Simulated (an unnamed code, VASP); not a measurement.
## WS2 (bilayer of 2H-WS2 monolayer) in two plane-wave programs

One calculation is typed for both programs; each brings its own data sets and cutoff. How far apart do they land?

Method: plane waves, with VASP 6.6.1 beside it; single point at PBE with D3(BJ), in the unnamed code.

## (1) The structure

The cell holds 6 atoms: 2 W and 4 S. Its edges and angles: a = 3.153 Å, b = 3.153 Å, c = 26.401 Å, α = 90.0°, β = 90.0°, γ = 120.0°. As first built, before any earlier steps moved the atoms (in the runner's words): upper sheet turned by 180 degrees, shifted by (0.00, 0.00). Vacuum lies along c.

Coordinates:

```cif
data_structure
_symmetry_space_group_name_H-M 'P 1'
_symmetry_Int_Tables_number 1
_cell_length_a 3.1526
_cell_length_b 3.1526
_cell_length_c 26.4012
_cell_angle_alpha 90.000
_cell_angle_beta 90.000
_cell_angle_gamma 120.000
_cell_volume 227.24
loop_
_atom_site_label
_atom_site_type_symbol
_atom_site_fract_x
_atom_site_fract_y
_atom_site_fract_z
_atom_site_occupancy
W1 W 0.33333 0.66667 0.38846 1
W2 W 0.66667 0.33333 0.61154 1
S3 S 0.66667 0.33333 0.32877 1
S4 S 0.66667 0.33333 0.44804 1
S5 S 0.33333 0.66667 0.55196 1
S6 S 0.33333 0.66667 0.67123 1
```

## (2) the unnamed code: single point, PBE with D3(BJ)

The unnamed code runs on its default PAW (the set named soft_2) files.

With cell and atoms fixed, the geometry can't cause a difference; cores, projectors, grids and the points listed under the comparison can.

input.yaml

```yaml
crystal:
  lattice:
    - [3.1525819104, 0.0, 0.0]
    - [-1.5762909552, 2.7302160219, 0.0]
    - [0.0, 0.0, 26.4011883616]
  atoms:
    - { symbol: W, position: [0.33333333, 0.66666667, 0.3884585683] }
    - { symbol: W, position: [0.66666667, 0.33333333, 0.6115414317] }
    - { symbol: S, position: [0.66666667, 0.33333333, 0.328772035] }
    - { symbol: S, position: [0.66666667, 0.33333333, 0.4480444641] }
    - { symbol: S, position: [0.33333333, 0.66666667, 0.5519555359] }
    - { symbol: S, position: [0.33333333, 0.66666667, 0.671227965] }
hamiltonian:
  xc: pbe
  pseudopotentials: { kind: paw }
  dispersion: d3bj
kpoints:
  mp_grid: { grid: [12, 12, 1] }
scf:
  occupations: { method: gaussian, width: 0.03 }
  n_extra_bands: 5
efield:
  axis: 3
  dipole_correction: true
  ramp_width: 0.04
output:
  forces: true
  eigenvalues: true
```

The run is started by

```sh
$ dft run input.yaml --threads 4 --pin off --max-ram 9216MiB --backend cpu --events-out ev --progress --plain --runs-dir out
```

Numbers of over 12 decimals in the logs are rounded to 6 here.

What it wrote:

```text
scf.n_extra_bands = 5 over 26 filled bands (N_el = 52.0): the run solves 31 bands
Engine: dft, aarch64-unknown-linux-gnu
Pseudopotentials: kind: paw
Pseudopotential: W, paw, valence charge 14, recommended cutoff 420 eV (normal), W.paw
Pseudopotential: S, paw, valence charge 6, recommended cutoff 420 eV (normal), S.paw
Functional definition: PBE
  parameter kappa = 0.804
  parameter beta = 0.066725
  exchange = pbe_x(kappa = kappa, mu = beta*pi^2/3)
  correlation = pbe_c(beta = beta)
Crystal: 6 atoms, lattice volume = 227.241 Å³
Basis set: ecut = 420 eV, 4409 PW (Γ), exchange–correlation on 48×48×360 points (8 copies of the dense FFT grid, shifted against one another)
Bands: 31, of which v1, the nominal top of the filled ones, is band 26 counted from 1 (25 counted from 0)
Symmetry: 6 space group operations
k-points: 19 of 144 (time reversal used)
Non-local potential: W, projectors of the file, l = 0: 3, l = 1: 2, l = 2: 2, l = 3: 1
Non-local potential: S, projectors of the file, l = 0: 2, l = 1: 2, l = 2: 2
PAW form: soft (Blöchl's): semilocal exchange-correlation on the pseudo side does not see the compensation charge
PAW one-centre angular grid: W, 590 points (default); XC on 64 Gauss nodes
PAW one-centre angular grid: S, 110 points (default); XC on 64 Gauss nodes
Initial density: superposition of atomic densities (neutral atoms: chi_scale 0, normalization atom), corrected by the library's trained network
Initial wavefunctions: pseudopotential atomic-orbital guess
Functional: x = pbe(κ = 0.804, μ = 0.219515), c = pbe(β = 0.066725)
SCF iter   1: F=—  HF=-24384.983118 eV  |F-HF|=—  |Δ(HF+E_count)|=         —  Δρ=3.70e-3  dr2=3.07e-2  ethr=1.77e-3  p=0.000 e·Å  D=7.42e-15 V/Å  ΔV_dip=-0.00 eV  dr2_dipole=2.51e-10  V_vac-E_F(+/−)=4.70/4.70 eV  ⟨swp⟩=8.8  Hψ=3248  notcnv=0
efield: sawtooth ramp at fractional position 0.9800 (placed from the atoms, in the widest stretch of the axis that holds none; the zero of the levels goes with the place), width 0.0400; the density the first Hamiltonian is built on has a dipole p = 0.000 e·Å; the dipole correction subtracts the counter field D = 7.42e-15 V/Å, which shifts the + side's vacuum level by -0.00 eV against the − side's; the planar-averaged density in the ramp window peaks in size at 2.7e-5 e/Å³
preconditioner: auto → none  [insulator: Δε(μ)=1.171 eV  Ē_g=8.289 eV  σ=0.030 eV  W_gap=1.00  n_scr=16 (ndim 8)  ℏωp=14.8 eV  f_vac=0.532  D(μ)=0.00/eV (n_scr^D=0)  ε∞_Penn≈4.2]
SCF iter   2: F=—  HF=-24385.011918 eV  |F-HF|=—  |Δ(HF+E_count)|=   2.88e-2  Δρ=3.63e-3  dr2=2.40e-1  ethr=5.90e-5  p=0.000 e·Å  D=1.00e-5 V/Å  ΔV_dip=-0.00 eV  dr2_dipole=8.50e-9  V_vac-E_F(+/−)=4.77/4.77 eV  ⟨swp⟩=4.5  Hψ=1610  notcnv=0  defer=17
SCF iter   3: F=—  HF=-24384.993975 eV  |F-HF|=—  |Δ(HF+E_count)|=   1.79e-2  Δρ=1.98e-3  dr2=5.39e-2  ethr=5.90e-5  p=0.000 e·Å  D=2.67e-5 V/Å  ΔV_dip=-0.00 eV  dr2_dipole=1.23e-8  V_vac-E_F(+/−)=4.46/4.46 eV  ⟨swp⟩=4.4  Hψ=1328  notcnv=0  defer=18
SCF iter   4: F=—  HF=-24384.991781 eV  |F-HF|=—  |Δ(HF+E_count)|=   2.19e-3  Δρ=1.33e-3  dr2=6.50e-3  ethr=5.90e-5  p=0.000 e·Å  D=1.70e-6 V/Å  ΔV_dip=-0.00 eV  dr2_dipole=6.15e-12  V_vac-E_F(+/−)=4.61/4.61 eV  ⟨swp⟩=3.1  Hψ=894  notcnv=0  defer=18
SCF iter   5: F=—  HF=-24384.992365 eV  |F-HF|=—  |Δ(HF+E_count)|=   5.84e-4  Δρ=5.19e-4  dr2=2.00e-4  ethr=1.25e-5  p=-0.000 e·Å  D=-5.16e-6 V/Å  ΔV_dip=0.00 eV  dr2_dipole=5.11e-11  V_vac-E_F(+/−)=4.55/4.55 eV  ⟨swp⟩=2.1  Hψ=824  notcnv=0  defer=17
SCF iter   6: F=—  HF=-24384.992743 eV  |F-HF|=—  |Δ(HF+E_count)|=   3.79e-4  Δρ=1.26e-4  dr2=1.97e-5  ethr=3.84e-7  p=-0.000 e·Å  D=-1.15e-5 V/Å  ΔV_dip=0.00 eV  dr2_dipole=1.62e-8  V_vac-E_F(+/−)=4.54/4.54 eV  ⟨swp⟩=2.3  Hψ=993  notcnv=0  defer=17
SCF iter   7: F=—  HF=-24384.992661 eV  |F-HF|=—  |Δ(HF+E_count)|=   8.21e-5  Δρ=2.59e-5  dr2=4.90e-6  ethr=3.78e-8  p=0.000 e·Å  D=1.31e-4 V/Å  ΔV_dip=-0.00 eV  dr2_dipole=1.60e-6  V_vac-E_F(+/−)=4.53/4.54 eV  ⟨swp⟩=2.5  Hψ=1083  notcnv=0  defer=16
SCF iter   8: F=—  HF=-24384.992662 eV  |F-HF|=—  |Δ(HF+E_count)|=   4.20e-7  Δρ=1.79e-5  dr2=4.85e-6  ethr=9.42e-9  p=-0.000 e·Å  D=-1.61e-4 V/Å  ΔV_dip=0.00 eV  dr2_dipole=2.11e-6  V_vac-E_F(+/−)=4.54/4.53 eV  ⟨swp⟩=2.5  Hψ=899  notcnv=0  defer=16
SCF iter   9: F=—  HF=-24384.992661 eV  |F-HF|=—  |Δ(HF+E_count)|=   4.14e-7  Δρ=9.81e-6  dr2=1.05e-6  ethr=9.33e-9  p=-0.000 e·Å  D=-6.00e-5 V/Å  ΔV_dip=0.00 eV  dr2_dipole=3.37e-7  V_vac-E_F(+/−)=4.54/4.53 eV  ⟨swp⟩=1.9  Hψ=649  notcnv=0  defer=16
SCF iter  10: F=-24384.992661 eV  HF=-24384.992661 eV  |F-HF|=1.19e-8  |Δ(HF+E_count)|=   5.22e-8  Δρ=3.90e-6  dr2=5.82e-8  ethr=1.92e-10  p=-0.000 e·Å  D=-1.52e-5 V/Å  ΔV_dip=0.00 eV  dr2_dipole=1.72e-8  V_vac-E_F(+/−)=4.54/4.54 eV  ⟨swp⟩=10.4  Hψ=3266  notcnv=0
SCF 1 converged in 10 iterations: F = -24384.992661 eV  dr2 = 5.82e-8
  greatest PAW one-centre occupation: 1.000 electrons in one spin orbital (limit 2), on the W atom at site 1 (counted from 0), in its partial waves of l = 0
SCF converged after 10 iterations
Free energy (F): -24384.992661 eV
Harris-Foulkes:  -24384.992661 eV  (|F-HF|=1.19e-8)
Internal energy: -24384.992661 eV  (E = F + TS)
E sigma→0 (E₀):  -24384.992661 eV
Fermi energy:    3.327424 eV
Dipole field:    D = 0.000150 V/Å  (p = 0.000189 e·Å, saw-weighted, corrected)
Work function:   Φ+ = 4.5336 eV   Φ− = 4.5376 eV
Levels:          The Fermi level and band energies are counted from a zero that moves with the ramp; work functions are not
--- Per-component energies (eV) ---
  E_band       = -836.551828
  E_kinetic    = 1334.575193
  E_local      = -45638.096373  (includes V_loc(G=0)·N_el)
  E_nonlocal   = 114.781286
  E_hartree    = 22226.810320
  E_xc         = -925.133586
  E_vxc        = -831.176090  (∫ρ·V_xc dr)
  E_paw        = -19526.342092  (= ΣΔE_a)
  E_vpaw       = -270.271475  (= ΣTr[D̂ρ^β])
  E_aug_tail   = -0.000124  (compensation charges beyond the density's cutoff)
  E_efield     = 0.000000  (sawtooth field / dipole correction)
  E_vefield    = 0.000000  (∫n·V_field dr)
  E_ewald      = 18030.682817
  E_disp       = -2.270102  (pairwise vdW)
  E_smearing   = -0.000000  (= −TS)
  E_closure    = 0.000000  (closes the sum)
  Σ components = -24384.992661   (vs F -24384.992661, Δ=0.00e0)
--- Forces (eV/Å), atoms counted from 1 ---
  atom   1  W     -0.00000000     0.00000000    -0.04458719
  atom   2  W      0.00000000    -0.00000000     0.04447486
  atom   3  S      0.00000000    -0.00000000    -0.04362706
  atom   4  S      0.00000000    -0.00000000    -0.06469767
  atom   5  S     -0.00000000     0.00000000     0.06474996
  atom   6  S     -0.00000000     0.00000000     0.04359515
  max |Σ_I F_I| component: 9.19e-5 eV/Å
--- Band table (eV; the first three rows and the last of 19) ---
  k-point 0: bands = [... 22 lower, 0.6245, 0.6566, 1.8387, 2.7352, 5.0747, 5.0747, 5.1159, 5.1159, ... 1 higher]
  k-point 1: bands = [... 22 lower, 0.6619, 1.0037, 1.8221, 2.5212, 4.9841, 5.0060, 5.0222, 5.0288, ... 1 higher]
  k-point 2: bands = [... 22 lower, 0.5723, 1.0072, 1.6711, 1.9216, 4.4680, 4.7687, 4.8030, 5.0007, ... 1 higher]
  k-point 18: bands = [... 22 lower, -0.1887, -0.1886, 2.0738, 2.2370, 4.1147, 4.1148, 5.0021, 5.8464, ... 1 higher]
```

Elapsed: 4.6 s, on 4 threads of Arm Neoverse V1, shared host; peak memory 0.54 GiB; 18 s of CPU time.

## (3) VASP: single point, PBE with D3(BJ)

The same cell, functional, mesh and smearing now go to VASP, with its own data sets and cutoff.

Lines of VASP's logs that name or quote its potential files are left out.

INCAR

```
SYSTEM = WS2
PREC = Normal
ENCUT = 350
EDIFF = 1E-06
NELM = 120
ISMEAR = 0
SIGMA = 0.03
LREAL = .FALSE.
ALGO = Fast
GGA = PE
IVDW = 12
NBANDS = 24
LASPH = .TRUE.
LORBIT = 11
LWAVE = .FALSE.
LCHARG = .FALSE.
KPAR = 4
IDIPOL = 3
LDIPOL = .TRUE.
DIPOL = 0.5 0.5 0.5
```

POSCAR

```
WS2
1.0
    3.1525819104      0.0000000000      0.0000000000
   -1.5762909552      2.7302160219      0.0000000000
    0.0000000000      0.0000000000     26.4011883616
W S
2 4
Direct
    0.3333333300      0.6666666700      0.3884585683
    0.6666666700      0.3333333300      0.6115414317
    0.6666666700      0.3333333300      0.3287720350
    0.6666666700      0.3333333300      0.4480444641
    0.3333333300      0.6666666700      0.5519555359
    0.3333333300      0.6666666700      0.6712279650
```

KPOINTS

```
Automatic mesh
0
Gamma
12 12 1
0 0 0
```

Potentials, in the order of the species: W and S (PBE family, release 64).

The run is started by

```sh
$ mpirun -np 4 vasp_std
```

What it wrote:

```text
[banner, memory and clock lines left out]
running    4 mpi-ranks, on    1 nodes
 distrk:  each k-point on    1 cores,    4 groups
 distr:  one band on    1 cores,    1 groups

 POSCAR found type information on POSCAR W S
 POSCAR found :  2 types and       6 ions
 LDA part: xc-table for (Slater+PW92), standard interpolation
 POSCAR, INCAR and KPOINTS ok, starting setup
 FFT: planning ... GRIDC
 FFT: planning ... GRID_SOFT
 FFT: planning ... GRID
 WAVECAR not read
 entering main loop
       N       E                     dE             d eps       ncg     rms          rms(c)
DAV:   1     0.219799470847E+03    0.21980E+03   -0.11530E+04   912   0.879E+02
DAV:   2    -0.271385417346E+02   -0.24694E+03   -0.23985E+03  1400   0.222E+02
DAV:   3    -0.495415545722E+02   -0.22403E+02   -0.22255E+02  1184   0.761E+01
DAV:   4    -0.501150389855E+02   -0.57348E+00   -0.57213E+00  1304   0.137E+01
DAV:   5    -0.501301546265E+02   -0.15116E-01   -0.15101E-01  1208   0.213E+00    0.407E+01
RMM:   6    -0.475735967472E+02    0.25566E+01   -0.94844E+00  1017   0.129E+01    0.160E+01
RMM:   7    -0.472642175357E+02    0.30938E+00   -0.20270E+00   994   0.762E+00    0.911E+00
RMM:   8    -0.473263117341E+02   -0.62094E-01   -0.10049E+00  1073   0.474E+00    0.276E+00
RMM:   9    -0.472993500893E+02    0.26962E-01   -0.17464E-01  1071   0.284E+00    0.131E+00
RMM:  10    -0.472941704791E+02    0.51796E-02   -0.64347E-02  1097   0.122E+00    0.148E+00
RMM:  11    -0.472944566775E+02   -0.28620E-03   -0.11827E-02  1148   0.624E-01    0.368E-01
RMM:  12    -0.472947070295E+02   -0.25035E-03   -0.44020E-03  1348   0.267E-01    0.258E-01
RMM:  13    -0.472946778914E+02    0.29138E-04   -0.57350E-04  1214   0.108E-01    0.254E-01
RMM:  14    -0.472947628469E+02   -0.84955E-04   -0.18299E-04  1240   0.598E-02    0.438E-02
[...]
RMM:  18    -0.472949878054E+02   -0.19279E-04   -0.28198E-06   860   0.923E-03    0.250E-02
RMM:  19    -0.472950026694E+02   -0.14864E-04   -0.20033E-06   807   0.495E-03    0.361E-03
RMM:  20    -0.472950056208E+02   -0.29514E-05   -0.92779E-07   736   0.402E-03    0.258E-03
RMM:  21    -0.472950116836E+02   -0.60628E-05   -0.38525E-07   673   0.338E-03    0.610E-03
RMM:  22    -0.472950139812E+02   -0.22976E-05   -0.12391E-07   525   0.215E-03    0.377E-03
RMM:  23    -0.472950162360E+02   -0.22548E-05   -0.80516E-08   429   0.140E-03    0.305E-03
RMM:  24    -0.472950176563E+02   -0.14203E-05   -0.62982E-08   369   0.122E-03    0.114E-03
RMM:  25    -0.472950178914E+02   -0.23506E-06   -0.26900E-08   308   0.115E-03
   1 F= -.49564826E+02 E0= -.49564826E+02  d E =-.109490E-12
```

From OUTCAR (step 3):

```text
ion  position               nearest neighbor table
   1  0.333  0.667  0.388-   4 2.41   4 2.41   4 2.41   3 2.41   3 2.41   3 2.41
   2  0.667  0.333  0.612-   5 2.41   5 2.41   5 2.41   6 2.41   6 2.41   6 2.41
   3  0.667  0.333  0.329-   1 2.41   1 2.41   1 2.41
   4  0.667  0.333  0.448-   1 2.41   1 2.41   1 2.41
   5  0.333  0.667  0.552-   2 2.41   2 2.41   2 2.41
   6  0.333  0.667  0.671-   2 2.41   2 2.41   2 2.41

  LATTYP: Found a hexagonal cell.
 ALAT       =     3.1525819104
 C/A-ratio  =     8.3744654737

 Subroutine GETGRP returns: Found 12 space group operations
 (whereof 12 operations were pure point group operations)

The static configuration has the point symmetry D_3d.

 Found     19 irreducible k-points:

   k-points           NKPTS =     19   k-points in BZ     NKDIM =     19   number of bands    NBANDS=     24

   dimension x,y,z NGX =    14 NGY =   14 NGZ =  126
   dimension x,y,z NGXF=    28 NGYF=   28 NGZF=  252

   ENCUT  =  350.0 eV  25.72 Ry    5.07 a.u.   4.81  4.81 40.27*2*pi/ulx,y,z

   NELECT =      36.0000    total number of electrons

 k-points in reciprocal lattice and weights: Automatic mesh
   0.00000000  0.00000000  0.00000000       0.007
   0.08333333 -0.00000000  0.00000000       0.042
   0.16666667 -0.00000000  0.00000000       0.042
   0.25000000 -0.00000000  0.00000000       0.042
   0.33333333 -0.00000000  0.00000000       0.042
   0.41666667 -0.00000000  0.00000000       0.042
   0.50000000 -0.00000000  0.00000000       0.021
   0.08333333  0.08333333  0.00000000       0.042
   0.16666667  0.08333333  0.00000000       0.083
[...]
0.33333333  0.25000000  0.00000000       0.083
   0.33333333  0.33333333  0.00000000       0.014

 dipolmoment           0.000000      0.000000     -0.000000 electrons x Angstroem

 average (electrostatic) potential at core
       1 -46.0021       2 -46.0021       3 -91.7841       4 -91.8178       5 -91.8178
       6 -91.7841

 E-fermi :   0.3582

 k-point     1 :       0.0000    0.0000    0.0000
  band No.  band energies     occupation
    ...
     14      -1.8553      2.00000
     15      -1.8553      2.00000
     16      -1.8295      2.00000
     17      -0.6654      2.00000
     18       0.2214      2.00000
     19       2.5886      0.00000
     20       2.5986      0.00000
     21       2.6530      0.00000
     22       2.7041      0.00000
     23       2.7742      0.00000
    ...

 k-point     2 :       0.0833   -0.0000    0.0000
  band No.  band energies     occupation
    ...
     14      -2.0398      2.00000
     15      -1.8205      2.00000
     16      -1.4847      2.00000
     17      -0.6824      2.00000
     18       0.0088      2.00000
     19       2.4938      0.00000
     20       2.5163      0.00000
     21       2.5353      0.00000
     22       2.5373      0.00000
     23       2.6008      0.00000
    ...

 k-point     3 :       0.1667   -0.0000    0.0000
  band No.  band energies     occupation
    ...
     14      -2.4698      2.00000
     15      -1.9158      2.00000
     16      -1.4868      2.00000
     17      -0.8327      2.00000
     18      -0.5856      2.00000
     19       1.9785      0.00000
     20       2.2740      0.00000
     21       2.3094      0.00000
     22       2.5110      0.00000
     23       2.5206      0.00000
    ...

 Edisp (eV)   -2.26981

  Total      -0.18047    -0.18047     0.33560     0.00000     0.00000     0.00000
  in kB      -1.27242    -1.27242     2.36615     0.00000     0.00000     0.00000
  external pressure =       -0.06 kB  Pullay stress =        0.00 kB

  energy-cutoff  :      350.00
  volume of cell :      227.24
      direct lattice vectors                 reciprocal lattice vectors
     3.152581910  0.000000000  0.000000000     0.317200323  0.183135692  0.000000000
    -1.576290955  2.730216022  0.000000000     0.000000000  0.366271384  0.000000000
     0.000000000  0.000000000 26.401188362     0.000000000  0.000000000  0.037877083

 POSITION                                       TOTAL-FORCE (eV/Angst)
 -----------------------------------------------------------------------------------
     -0.00000      1.82014     10.25577         0.000000      0.000000     -0.045848
      1.57629      0.91007     16.14542        -0.000000     -0.000000      0.045848
      1.57629      0.91007      8.67997         0.000000     -0.000000      0.010245
      1.57629      0.91007     11.82891         0.000000     -0.000000     -0.119889
     -0.00000      1.82014     14.57228        -0.000000      0.000000      0.119889
     -0.00000      1.82014     17.72122        -0.000000      0.000000     -0.010245
 -----------------------------------------------------------------------------------
    total drift:                                0.000000     -0.000000     -0.000000

  FREE ENERGIE OF THE ION-ELECTRON SYSTEM (eV)
  ---------------------------------------------------
  free  energy   TOTEN  =       -49.5648257697 eV

  energy  without entropy=      -49.5648257697  energy(sigma->0) =      -49.56482577

 vacuum level on the upper side and lower side of the slab         5.247         5.247

 total charge
# of ion       s       p       d       tot
------------------------------------------
    1        0.569   0.720   4.281   5.570
    2        0.569   0.720   4.281   5.570
    3        1.359   2.362   0.000   3.721
    4        1.362   2.362   0.000   3.724
    5        1.362   2.362   0.000   3.724
    6        1.359   2.362   0.000   3.721
--------------------------------------------------
tot          6.581  10.887   8.561  26.030

[... 3 further parts left out ...]
```

## (4) Side by side

Known differences besides the potentials themselves: the data sets hold 52 valence electrons in the unnamed code (default PAW (the set named soft_2) files) and 36 in VASP; the cutoff is 420 eV in the unnamed code and 350 eV in VASP (PREC = Normal). Total energies have different zeros and are not compared.

Both answers:

```csv
quantity,unnamed code,VASP,difference
gap on the k mesh (eV),1.186,1.205,-0.020
```

Forces (eV/Å; atoms numbered as in POSCAR):

```
atom       unnamed x, y, z          VASP x, y, z
  W1  0.000, 0.000, -0.045  0.000, 0.000, -0.046
  W2   0.000, 0.000, 0.044   0.000, 0.000, 0.046
  S3  0.000, 0.000, -0.044   0.000, 0.000, 0.010
  S4  0.000, 0.000, -0.065  0.000, 0.000, -0.120
  S5   0.000, 0.000, 0.065   0.000, 0.000, 0.120
  S6   0.000, 0.000, 0.044  0.000, 0.000, -0.010
```

The forces differ by 26 meV/Å r.m.s., which is 59.9 % of the r.m.s. force of 0.04 eV/Å (both taken over all components). A gap on the mesh is an upper bound, since the band edges may lie between its points; neither run holds spin-orbit coupling, which can move the band edges of a compound of W.

## (5) Further runs

Further runs change the set-up of one program: the unnamed code's method, potentials or start, or VASP's data sets, cutoff or form of LDA. The table gives the unnamed code less VASP for each quantity, since a change that brings one quantity closer may part another.

```csv
run,r.m.s. force difference (meV/Å),gap on the k mesh (eV)
as above,26,-0.020
The unnamed code's larger PAW set (cutoff 880 eV),29,-0.015
norm-conserving potentials (cutoff 1007 eV),29,-0.016
```

Wall times of the further runs, in the table's order: the unnamed code 25 s and the unnamed code 20 s, on 4 threads of Arm Neoverse V1, shared host.

## (6) Summary of results

| Property | Result |
| --- | --- |
| r.m.s. force difference (single point, PBE with D3(BJ)) | 26 meV/Å |

**Reading.** The r.m.s. force difference is 26 meV/Å (single point, PBE with D3(BJ)), beyond the 12 meV/Å picked in this series as the mark of a large difference. Single point, PBE with D3(BJ), the unnamed code's larger PAW set (cutoff 880 eV): the difference in gap on the k mesh goes from -0.020 to -0.015 eV. How closely two codes agree says nothing of how well the functional describes the real material.

[Lines on the potential files, build, host, timing and source positions are cut from VASP's logs without a mark.]

[Logs are printed without paths, hosts, clocks, repeated set-up lines and the standing remarks that a program may print on its own settings, such as how far it seeks lower states.]

[Hosts, paths, dates, database ids (printed as entryN), source tags and the programs' standing remarks are cut or masked in the printed files.]
